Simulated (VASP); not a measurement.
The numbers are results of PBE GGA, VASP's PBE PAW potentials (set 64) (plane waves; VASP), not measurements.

A VASP calculation is set up with these files.

File POSCAR:
```
FeNi3
1.0
  3.5145000000   0.0000000000   0.0000000000
  0.0000000000   4.9702530000   0.0000000000
  0.0000000000   0.0000000000  16.2755000000
Fe Ni
3 9
direct
  0.0000000000   0.4581630000   0.3843260000
  0.0000000000   0.9581630000   0.5385580000
  0.0000000000   0.4581630000   0.6927900000
  0.5000000000   0.2081630000   0.3072100000
  0.5000000000   0.7081630000   0.3072100000
  0.0000000000   0.9581630000   0.3843260000
  0.5000000000   0.7081630000   0.4614420000
  0.5000000000   0.2081630000   0.4614420000
  0.0000000000   0.4581630000   0.5385580000
  0.5000000000   0.2081630000   0.6156740000
  0.5000000000   0.7081630000   0.6156740000
  0.0000000000   0.9581630000   0.6927900000
```

### KPOINTS
```
Automatic mesh
0
Gamma
5 3 1
0 0 0
```

### INCAR
```
# general
SYSTEM  = FeNi3
PREC    = Accurate
ENCUT   = 210   # plane-wave cut-off (eV)
LREAL   = .FALSE.   # projection in real space or not
LASPH   = .TRUE.

# electronic loop
EDIFF   = 1E-6
NELM    = 100   # most electronic steps
ALGO    = Normal   # blocked Davidson
LMAXMIX = 4   # l cut-off of mixed one-centre charges

# smearing
ISMEAR  = 0   # Gaussian
SIGMA   = 0.05   # width (eV)

# functional
GGA     = PE

# spin
ISPIN   = 2   # spin-polarised
MAGMOM  = 4.0 4.0 4.0 2.0 2.0 2.0 2.0 2.0 2.0 2.0 2.0 2.0

# ions
ISIF    = 2

# output
LWAVE   = .FALSE.
LCHARG  = .FALSE.
LORBIT  = 11   # lm-projected
```

POTCAR, in this order: Fe Ni (PBE.64 set). Program: vasp_std.

Output of the run:

### OSZICAR
```
       N       E                     dE             d eps       ncg     rms          rms(c)
DAV:   1     0.498869089738E+03    0.49887E+03   -0.31342E+04  2048   0.754E+02
DAV:   2    -0.481442546467E+02   -0.54701E+03   -0.50482E+03  2007   0.221E+02
DAV:   3    -0.786866615784E+02   -0.30542E+02   -0.29413E+02  2140   0.676E+01
DAV:   4    -0.790110520333E+02   -0.32439E+00   -0.32375E+00  2264   0.711E+00
DAV:   5    -0.790155890144E+02   -0.45370E-02   -0.45367E-02  2698   0.628E-01    0.401E+01
DAV:   6    -0.760678875831E+02    0.29477E+01   -0.11526E+02  2097   0.926E+01    0.550E+01
DAV:   7    -0.849318477462E+02   -0.88640E+01   -0.79613E+01  2097   0.122E+02    0.750E+01
DAV:   8    -0.752281817558E+02    0.97037E+01   -0.13026E+02  2263   0.599E+01    0.685E+01
DAV:   9    -0.606352274420E+02    0.14593E+02   -0.95177E+01  2306   0.518E+01    0.389E+01
DAV:  10    -0.533614109717E+02    0.72738E+01   -0.18103E+01  2163   0.534E+01    0.300E+01
DAV:  11    -0.555881598365E+02   -0.22267E+01   -0.14494E+01  2148   0.466E+01    0.258E+01
DAV:  12    -0.578780354516E+02   -0.22899E+01   -0.52570E+00  2059   0.311E+01    0.220E+01
DAV:  13    -0.588679143093E+02   -0.98988E+00   -0.32144E+00  2070   0.229E+01    0.179E+01
DAV:  14    -0.598758794523E+02   -0.10080E+01   -0.29999E+00  2206   0.262E+01    0.144E+01
DAV:  15    -0.605172619105E+02   -0.64138E+00   -0.25999E+00  2025   0.213E+01    0.118E+01
DAV:  16    -0.613428349130E+02   -0.82557E+00   -0.15322E+00  2046   0.163E+01    0.114E+01
DAV:  17    -0.632989557661E+02   -0.19561E+01   -0.25620E+00  2030   0.996E+00    0.826E+00
DAV:  18    -0.647928644878E+02   -0.14939E+01   -0.15438E+00  2044   0.100E+01    0.980E+00
DAV:  19    -0.650646884254E+02   -0.27182E+00   -0.85722E-01  2066   0.994E+00    0.625E+00
DAV:  20    -0.655761595611E+02   -0.51147E+00   -0.49617E-01  2052   0.420E+00    0.542E+00
DAV:  21    -0.657044029519E+02   -0.12824E+00   -0.15713E-01  2096   0.531E+00    0.447E+00
DAV:  22    -0.658974258954E+02   -0.19302E+00   -0.20270E-01  2063   0.419E+00    0.163E+00
DAV:  23    -0.660083043673E+02   -0.11088E+00   -0.14811E-01  2106   0.158E+00    0.129E+00
DAV:  24    -0.660702830926E+02   -0.61979E-01   -0.73399E-02  2075   0.118E+00    0.896E-01
DAV:  25    -0.661112282597E+02   -0.40945E-01   -0.24529E-02  2090   0.761E-01    0.466E-01
DAV:  26    -0.661693860025E+02   -0.58158E-01   -0.11788E-02  2075   0.504E-01    0.356E-01
DAV:  27    -0.662306692534E+02   -0.61283E-01   -0.91727E-03  2074   0.402E-01    0.241E-01
DAV:  28    -0.663279311411E+02   -0.97262E-01   -0.14272E-02  2080   0.383E-01    0.169E-01
DAV:  29    -0.663711889801E+02   -0.43258E-01   -0.47899E-03  2056   0.243E-01    0.155E-01
DAV:  30    -0.663976396815E+02   -0.26451E-01   -0.11602E-03  2064   0.159E-01    0.126E-01
DAV:  31    -0.664280135518E+02   -0.30374E-01   -0.16217E-03  2049   0.157E-01    0.577E-02
DAV:  32    -0.664403954688E+02   -0.12382E-01   -0.87689E-04  2055   0.114E-01    0.586E-02
DAV:  33    -0.664421072243E+02   -0.17118E-02   -0.13793E-04  2099   0.636E-02    0.533E-02
DAV:  34    -0.664432050789E+02   -0.10979E-02   -0.85813E-05  2052   0.603E-02    0.322E-02
DAV:  35    -0.664436196697E+02   -0.41459E-03   -0.79551E-05  2077   0.305E-02    0.221E-02
DAV:  36    -0.664437251736E+02   -0.10550E-03   -0.22303E-05  2041   0.398E-02    0.188E-02
DAV:  37    -0.664440648836E+02   -0.33971E-03   -0.25125E-05  2049   0.263E-02    0.189E-02
DAV:  38    -0.664444283916E+02   -0.36351E-03   -0.27819E-05  2061   0.294E-02    0.101E-02
DAV:  39    -0.664444719879E+02   -0.43596E-04   -0.44730E-06  1928   0.125E-02    0.722E-03
DAV:  40    -0.664444919029E+02   -0.19915E-04   -0.15704E-06  1491   0.104E-02    0.503E-03
DAV:  41    -0.664444964889E+02   -0.45860E-05   -0.55090E-07  1398   0.550E-03    0.224E-03
DAV:  42    -0.664444974876E+02   -0.99871E-06   -0.15288E-07  1317   0.278E-03
   1 F= -.66444497E+02 E0= -.66437468E+02  d E =-.140594E-01  mag=    14.1369
```

OUTCAR:
```
------------------------ aborting loop because EDIFF is reached ----------------------------------------
  FORCE on cell =-STRESS in cart. coord.  units (eV):
  Direction    XX          YY          ZZ          XY          YZ          ZX
  --------------------------------------------------------------------------------------
  Total      -71.5266378    -69.0134093    -69.5078451      0.0000000      0.0000000      0.0000000
  in kB     -403.0899872   -388.9266309   -391.7130350      0.0000000      0.0000000      0.0000000
  external PRESSURE =    -394.5765510 kB  Pullay stress =       0.0000000 kB
  volume of cell :      284.30
      direct lattice vectors                 reciprocal lattice vectors
     3.514500000  0.000000000  0.000000000     0.284535496  0.000000000  0.000000000
     0.000000000  4.970253000  0.000000000     0.000000000  0.201197001  0.000000000
     0.000000000  0.000000000 16.275500000     0.000000000  0.000000000  0.061442045
 POSITION                                       TOTAL-FORCE (eV/Angst)
 -----------------------------------------------------------------------------------
      0.00000      2.27719      6.25510         0.000000      0.000000     -0.578649
      0.00000      4.76231      8.76530         0.000000      0.000000      0.190774
      0.00000      2.27719     11.27550         0.000000      0.000000     -0.884058
      1.75725      1.03462      5.00000         0.000000      0.117984      0.746172
      1.75725      3.51975      5.00000         0.000000     -0.117984      0.746172
      0.00000      4.76231      6.25510         0.000000      0.000000     -0.198258
      1.75725      3.51975      7.51020         0.000000      0.048244     -0.152488
      1.75725      1.03462      7.51020         0.000000     -0.048244     -0.152488
      0.00000      2.27719      8.76530         0.000000      0.000000      0.267317
      1.75725      1.03462     10.02040         0.000000      0.031147      0.419964
      1.75725      3.51975     10.02040         0.000000     -0.031147      0.419964
      0.00000      4.76231     11.27550         0.000000      0.000000     -0.824423
 -----------------------------------------------------------------------------------
    total drift:                                0.000000      0.000480     -0.000629
  FREE ENERGIE OF THE ION-ELECTRON SYSTEM (eV)
  ---------------------------------------------------
  free  energy   TOTEN  =       -66.4444974876 eV

  energy  without entropy=      -66.4304381220  energy(sigma->0) =      -66.43746780

 total charge

# of ion       s       p       d       tot
------------------------------------------
    1        0.466   0.475   6.274   7.215
    2        0.471   0.499   6.291   7.261
    3        0.452   0.316   6.217   6.984
    4        0.462   0.290   8.485   9.236
    5        0.462   0.290   8.485   9.236
    6        0.490   0.469   8.481   9.439
    7        0.499   0.501   8.495   9.494
    8        0.499   0.501   8.495   9.494
    9        0.500   0.503   8.494   9.498
   10        0.495   0.484   8.476   9.456
   11        0.495   0.484   8.476   9.456
   12        0.463   0.301   8.503   9.266
--------------------------------------------------
tot          5.753   5.111  95.171 106.035

 magnetization (x)

# of ion       s       p       d       tot
------------------------------------------
    1        0.008  -0.004   2.892   2.896
    2        0.011  -0.004   2.883   2.890
    3        0.025   0.002   3.124   3.151
    4       -0.010  -0.023   0.738   0.705
    5       -0.010  -0.023   0.738   0.705
    6       -0.017  -0.039   0.596   0.540
    7       -0.018  -0.042   0.606   0.546
    8       -0.018  -0.042   0.606   0.546
    9       -0.018  -0.048   0.631   0.565
   10       -0.021  -0.047   0.642   0.574
   11       -0.021  -0.047   0.642   0.574
   12       -0.006  -0.029   0.677   0.642
--------------------------------------------------
tot         -0.094  -0.345  14.773  14.333
```
(Selected blocks of OUTCAR.)

### OUTCAR
```
 val. band max:        1.7053020699   @ k =   0.2000   0.0000   0.0000

 cond. band min:       1.7401098327   @ k =   0.2000   0.3333   0.0000


 Fermi energy:         1.7380529769

 spin component 1

 k-point     1 :       0.0000    0.0000    0.0000
  band No.  band energies     occupation
      1      -6.5965      1.00000
      2      -5.0455      1.00000
      3      -3.2229      1.00000
      4      -3.2007      1.00000
      5      -3.1689      1.00000
      6      -2.6923      1.00000
      7      -2.6918      1.00000
      8      -2.5836      1.00000
      9      -2.5345      1.00000
     10      -2.5302      1.00000
     11      -2.5076      1.00000
     12      -2.3048      1.00000
     13      -2.1261      1.00000
     14      -2.0898      1.00000
     15      -2.0311      1.00000
     16      -1.9986      1.00000
     17      -1.7263      1.00000
     18      -1.6626      1.00000
     19      -1.6426      1.00000
     20      -1.6403      1.00000
     21      -1.5611      1.00000
     22      -1.2538      1.00000
     23      -1.1972      1.00000
     24      -0.9998      1.00000
     25      -0.9293      1.00000
     26      -0.8713      1.00000
     27      -0.7995      1.00000
     28      -0.7882      1.00000
     29      -0.7322      1.00000
     30      -0.6426      1.00000
     31      -0.6377      1.00000
     32      -0.5394      1.00000
     33      -0.3984      1.00000
     34      -0.2735      1.00000
     35      -0.2570      1.00000
     36      -0.1578      1.00000
     37      -0.0893      1.00000
     38       0.0443      1.00000
     39       0.0817      1.00000
     40       0.1034      1.00000
     41       0.1610      1.00000
     42       0.1792      1.00000
     43       0.3035      1.00000
     44       0.3291      1.00000
     45       0.4039      1.00000
     46       0.5106      1.00000
     47       0.5680      1.00000
     48       0.6291      1.00000
     49       0.6593      1.00000
...
```

A cut-off of 210 eV is too low for Fe and Ni: the total energy and forces aren't converged, and nearly all of the printed stress is a Pulay error, which pulls relaxed volumes low. The slab is a metal, with partly filled bands at the Fermi energy, so the printed band edges don't mark a gap. The cell holds a wide vacuum, so values per volume refer to the whole cell.

The cell is a sheet with vacuum, built from a generated structure.
